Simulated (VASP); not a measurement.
Computed with PBE GGA, VASP's PBE PAW potentials (set 64) (plane waves; VASP).

The input files of a VASP run:

### KPOINTS
```
K-points
0
Gamma
 4 4 1
0.5 0.5 0.5
```

**INCAR**
```
SYSTEM  =  CdI2
PREC  =  Accurate; ENCUT  =  300; LREAL  =  Auto
LASPH  =  .TRUE.
EDIFF  =  1E-6; NELM  =  100; ALGO  =  Normal
LMAXMIX  =  4
ISMEAR  =  0; SIGMA  =  0.05
GGA  =  PE
ISIF  =  2
LWAVE  =  .FALSE.; LCHARG  =  .FALSE.
```

File POSCAR:
```
CdI2
4.2489710
  1.0000000000   0.0000000000   0.0000000000
 -0.5000001177   0.8660254447   0.0000000000
  0.0000000000   0.0000000000  10.1113568438
Cd I
6 12
Cartesian
 -0.0000005785   0.5773505852   2.5278392110
  0.5000004608   0.2886748596   7.5835176329
  0.0000000000   0.0000000000   4.2134023968
  0.0000000000   0.0000000000   5.8979544470
  0.0000000000   0.0000000000   0.8432871608
  0.0000000000   0.0000000000   9.2680696830
  0.5000004608   0.2886748596   3.8129926658
 -0.0000005785   0.5773505852   6.2983641780
 -0.0000005785   0.5773505852   1.2447080275
  0.5000004608   0.2886748596   8.8666488163
 -0.0000005785   0.5773505852   9.6705016854
  0.5000004608   0.2886748596   0.4408551584
  0.5000004608   0.2886748596   5.4975447160
 -0.0000005785   0.5773505852   4.6138121278
 -0.0000005785   0.5773505852   7.9849384996
  0.5000004608   0.2886748596   2.1264183443
  0.0000000000   0.0000000000   7.1831079018
  0.0000000000   0.0000000000   2.9282489420
```

### KPOINTS_OPT
```
k-points along high-symmetry lines
6
Line-mode
Reciprocal
  0.000000   0.000000   0.000000 ! GAMMA
  0.500000   0.000000   0.000000 ! M

  0.500000   0.000000   0.000000 ! M
  0.333333   0.333333   0.000000 ! K

  0.333333   0.333333   0.000000 ! K
  0.000000   0.000000   0.000000 ! GAMMA

  0.000000   0.000000   0.000000 ! GAMMA
  0.000000   0.000000   0.500000 ! A

  0.000000   0.000000   0.500000 ! A
  0.500000   0.000000   0.500000 ! L

  0.500000   0.000000   0.500000 ! L
  0.333333   0.333333   0.500000 ! H

  0.333333   0.333333   0.500000 ! H
  0.000000   0.000000   0.500000 ! A

  0.500000   0.000000   0.500000 ! L
  0.500000   0.000000   0.000000 ! M

  0.333333   0.333333   0.500000 ! H
  0.333333   0.333333   0.000000 ! K
```

POTCAR, in this order: Cd I (PBE.64 set). Program: vasp_std.

Output

OSZICAR:
```
       N       E                     dE             d eps       ncg     rms          rms(c)
DAV:   1     0.831610461239E+03    0.83161E+03   -0.49727E+04  1140   0.925E+02
DAV:   2     0.247279084313E+02   -0.80688E+03   -0.78451E+03  1348   0.248E+02
DAV:   3    -0.337086812958E+02   -0.58437E+02   -0.58058E+02  1248   0.669E+01
DAV:   4    -0.350952930595E+02   -0.13866E+01   -0.13845E+01  1352   0.103E+01
DAV:   5    -0.351154134461E+02   -0.20120E-01   -0.20115E-01  1288   0.138E+00    0.168E+01
DAV:   6    -0.332637252780E+02    0.18517E+01   -0.36736E+00  1161   0.917E+00    0.142E+01
DAV:   7    -0.332384482644E+02    0.25277E-01   -0.30176E+00  1192   0.511E+00    0.190E+00
DAV:   8    -0.331035675759E+02    0.13488E+00   -0.66749E-01  1182   0.368E+00    0.232E+00
DAV:   9    -0.331039172789E+02   -0.34970E-03   -0.40836E-02  1272   0.565E-01    0.128E+00
DAV:  10    -0.331028935760E+02    0.10237E-02   -0.50210E-03  1254   0.235E-01    0.465E-01
DAV:  11    -0.331022236028E+02    0.66997E-03   -0.15782E-03  1208   0.149E-01    0.178E-01
DAV:  12    -0.331022348253E+02   -0.11223E-04   -0.50129E-04  1248   0.664E-02    0.455E-02
DAV:  13    -0.331022378509E+02   -0.30256E-05   -0.15073E-05  1280   0.134E-02    0.383E-02
DAV:  14    -0.331022378853E+02   -0.34413E-07   -0.50682E-06  1128   0.114E-02
   1 F= -.33102238E+02 E0= -.33102238E+02  d E =-.928867E-14
       N       E                     dE             ncg
       N       E                     dE             ncg
       N       E                     dE             ncg
       N       E                     dE             ncg
       N       E                     dE             ncg
       N       E                     dE             ncg
       N       E                     dE             ncg
       N       E                     dE             ncg
       N       E                     dE             ncg
```

**OUTCAR**
```
------------------------ aborting loop because EDIFF is reached ----------------------------------------
  FORCE on cell =-STRESS in cart. coord.  units (eV):
  Direction    XX          YY          ZZ          XY          YZ          ZX
  --------------------------------------------------------------------------------------
  Total        7.0127605      7.0127612      6.5567981     -0.0000010      0.0000000     -0.0000000
  in kB       16.7266204     16.7266220     15.6390729     -0.0000023      0.0000000     -0.0000000
  external PRESSURE =      16.3641051 kB  Pullay stress =       0.0000000 kB
  volume of cell :      671.72
      direct lattice vectors                 reciprocal lattice vectors
     4.248971000  0.000000000  0.000000000     0.235351100  0.135880047  0.000000000
    -2.124486000  3.679717000  0.000000000     0.000000000  0.271760029  0.000000000
     0.000000000  0.000000000 42.962862000     0.000000000  0.000000000  0.023275917
  FREE ENERGIE OF THE ION-ELECTRON SYSTEM (eV)
  ---------------------------------------------------
  free  energy   TOTEN  =       -33.1022378853 eV

  energy  without entropy=      -33.1022378853  energy(sigma->0) =      -33.10223789
```
(Selected blocks of OUTCAR.)

At this cut-off the stress carries a Pulay error, which pulls relaxed volumes low.

The structure comes from a computed database's CdI2 entry; how it stands against other phases isn't given here. The cell was not relaxed at this level. The k-mesh is coarse (spacing up to 0.43 per Å, 2π included), so the numbers may not be converged in it. The run is one of a series of settings (KPOINTS 4×4×1 Γ-centred mesh shifted by (0.5, 0.5, 0.5) against the base run), some of them coarse on purpose.
